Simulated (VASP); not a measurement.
All values below come from LDA (Ceperley-Alder, Perdew-Zunger), VASP's LDA PAW potentials (set 64) (plane waves; VASP).

VASP ran on this input.

INCAR:
```
# general
SYSTEM  = In2Pt
PREC    = Accurate
ENCUT   = 400   # plane-wave cut-off (eV)
LREAL   = F   # projection in real space or not
LASPH   = T   # aspherical one-centre terms

# electronic loop
EDIFF   = 1E-7   # SCF stop (eV)
NELM    = 100   # most electronic steps
ALGO    = Normal   # blocked Davidson
LMAXMIX = 6   # l cut-off of mixed one-centre charges

# smearing
ISMEAR  = -5

# ions
ISIF    = 2

# output
LWAVE   = F
LCHARG  = T
LORBIT  = 11   # lm-projected
NEDOS   = 601   # DOS grid

# other
LEFG    = T
```

### POSCAR
```
In2Pt
1
    0.0000000000     3.1592042366     3.1592042366
    3.1592042366     0.0000000000     3.1592042366
    3.1592042366     3.1592042366    -0.0000000000
In Pt
2 1
Direct
  0.2500000000   0.2500000000   0.2500000000
  0.7500000000   0.7500000000   0.7500000000
  0.0000000000   0.0000000000   0.0000000000
```

**KPOINTS**
```
kpoints
0
gamma
9 9 9
```

POTCAR, in this order: In_d Pt (LDA.64 set). Program: vasp_std.

What VASP printed:

File OSZICAR:
```
       N       E                     dE             d eps       ncg     rms          rms(c)
DAV:   1     0.301018371636E+03    0.30102E+03   -0.15377E+04  1540   0.190E+03
DAV:   2     0.100864937879E+02   -0.29093E+03   -0.28273E+03  1618   0.437E+02
DAV:   3    -0.151914151484E+02   -0.25278E+02   -0.24862E+02  1874   0.152E+02
DAV:   4    -0.158622044372E+02   -0.67079E+00   -0.66995E+00  1818   0.266E+01
DAV:   5    -0.158987442322E+02   -0.36540E-01   -0.36542E-01  2440   0.514E+00    0.908E+00
DAV:   6    -0.155748351453E+02    0.32391E+00   -0.74505E-01  1798   0.946E+00    0.399E+00
DAV:   7    -0.154881023452E+02    0.86733E-01   -0.11929E-01  2150   0.536E+00    0.180E+00
DAV:   8    -0.154704307231E+02    0.17672E-01   -0.38149E-02  2036   0.149E+00    0.414E-01
DAV:   9    -0.154695332527E+02    0.89747E-03   -0.41487E-03  2204   0.105E+00    0.135E-01
DAV:  10    -0.154695273008E+02    0.59519E-05   -0.32084E-04  2162   0.246E-01    0.551E-02
DAV:  11    -0.154695155747E+02    0.11726E-04   -0.37936E-05  2406   0.588E-02    0.146E-02
DAV:  12    -0.154695168431E+02   -0.12684E-05   -0.14149E-06  1840   0.927E-03    0.601E-03
DAV:  13    -0.154695170726E+02   -0.22950E-06   -0.14606E-07  1264   0.317E-03    0.948E-04
DAV:  14    -0.154695169451E+02    0.12752E-06   -0.35544E-08  1148   0.184E-03    0.664E-04
DAV:  15    -0.154695169547E+02   -0.96275E-08   -0.11287E-08  1052   0.160E-03
   1 F= -.15469517E+02 E0= -.15469517E+02  d E =0.000000E+00
```

### OUTCAR
```
------------------------ aborting loop because EDIFF is reached ----------------------------------------
  FORCE on cell =-STRESS in cart. coord.  units (eV):
  Direction    XX          YY          ZZ          XY          YZ          ZX
  --------------------------------------------------------------------------------------
  Total        0.0399253      0.0399253      0.0399253      0.0000000      0.0000000      0.0000000
  in kB        1.0143681      1.0143681      1.0143681      0.0000000      0.0000000      0.0000000
  external PRESSURE =       1.0143681 kB  Pullay stress =       0.0000000 kB
  volume of cell :       63.06
      direct lattice vectors                 reciprocal lattice vectors
     0.000000000  3.159204237  3.159204237    -0.158267704  0.158267704  0.158267704
     3.159204237  0.000000000  3.159204237     0.158267704 -0.158267704  0.158267704
     3.159204237  3.159204237  0.000000000     0.158267704  0.158267704 -0.158267704
  FREE ENERGIE OF THE ION-ELECTRON SYSTEM (eV)
  ---------------------------------------------------
  free  energy   TOTEN  =       -15.4695169547 eV

  energy  without entropy=      -15.4695169547  energy(sigma->0) =      -15.46951695

 total charge

# of ion       s       p       d       tot
------------------------------------------
    1        0.866   0.736   9.898  11.500
    2        0.866   0.736   9.898  11.500
    3        0.741   0.540   8.212   9.493
--------------------------------------------------
tot          2.472   2.013  28.007  32.492
```
(Selected blocks of OUTCAR.)

### OUTCAR
```
 val. band max:        8.6259457186   @ k =  -0.3333   0.3333   0.0000

 cond. band min:       8.6197026396   @ k =   0.3333   0.2222   0.1111


 Fermi energy:         8.6359188226

 k-point     1 :       0.0000    0.0000    0.0000
  band No.  band energies     occupation
      1      -6.1346      2.00000
      2      -6.1346      2.00000
      3      -5.9325      2.00000
      4      -5.9325      2.00000
      5      -5.9325      2.00000
      6      -5.5821      2.00000
      7      -5.5821      2.00000
      8      -5.5821      2.00000
      9      -5.3282      2.00000
     10      -5.3282      2.00000
     11      -1.5385      2.00000
     12       4.2571      2.00000
     13       4.2571      2.00000
     14       4.2571      2.00000
     15       5.7091      2.00000
     16       5.7091      2.00000
     17       9.6381      0.00000
     18      13.1281      0.00000
     19      13.1281      0.00000
     20      13.1281      0.00000
     21      13.4680      0.00000
     22      13.4680      0.00000

 k-point     2 :       0.1111    0.0000    0.0000
  band No.  band energies     occupation
      1      -6.1113      2.00000
      2      -6.1113      2.00000
      3      -5.9341      2.00000
      4      -5.9217      2.00000
      5      -5.9217      2.00000
      6      -5.5917      2.00000
      7      -5.5917      2.00000
      8      -5.5855      2.00000
      9      -5.3549      2.00000
     10      -5.3549      2.00000
     11      -1.3777      2.00000
     12       4.0564      2.00000
     13       4.3221      2.00000
     14       4.3221      2.00000
     15       5.6765      2.00000
     16       5.6765      2.00000
     17       9.6272     -0.03066
     18      11.2998      0.00000
     19      12.3146      0.00000
     20      12.3146      0.00000
     21      13.9317      0.00000
     22      13.9686      0.00000

 k-point     3 :       0.2222    0.0000    0.0000
  band No.  band energies     occupation
      1      -6.0441      2.00000
...
```

For a metal the tetrahedron method with Blöchl corrections gives inexact stress and forces. Unless said otherwise, spin-orbit coupling is left out, though it shifts the bands of the heavy elements here.

The structure comes from a computed database's In2Pt entry (Fm-3m); how it stands against other phases isn't given here. It was relaxed first.
